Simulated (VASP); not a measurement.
Data:

```xyz
2
Lattice="0.0000 3.0100 3.0100 3.0100 0.0000 3.0100 3.0100 3.0100 0.0000" Properties=species:S:1:pos:R:3 pbc="T T T"
Sr     0.0000     0.0000     0.0000
S      3.0100     3.0100     3.0100
```

Computed with PBEsol GGA, VASP's PBE PAW potentials (set 64) (plane waves; VASP). Run with 400 eV cut-off, 7×7×7 Γ-centred mesh, Gaussian smearing of 0.050 eV, potentials Sr_sv S.

Energy and stress use the plane-wave basis of the starting cell.

Problem. The ions, cell shape and volume are relaxed. Predict the relaxed structure.

Solution. 
```xyz
2
Lattice="0.0000 2.9884 2.9884 2.9884 0.0000 2.9884 2.9884 2.9884 0.0000" Properties=species:S:1:pos:R:3 pbc="T T T"
Sr     0.0000     0.0000     0.0000
S      2.9884     2.9884     2.9884
```
Space group Fm-3m (225), at a tolerance of 0.03 Å.

Problem. How do energy and volume change from the first to the last step?

Solution. The energy (σ→0) changes by -2.0 meV/atom and the volume by -2.1 %, in 3 ionic steps.

The compound is SrS in the rock salt structure. This run relaxes it. Symmetry was kept, so distortions that lower it aren't found.
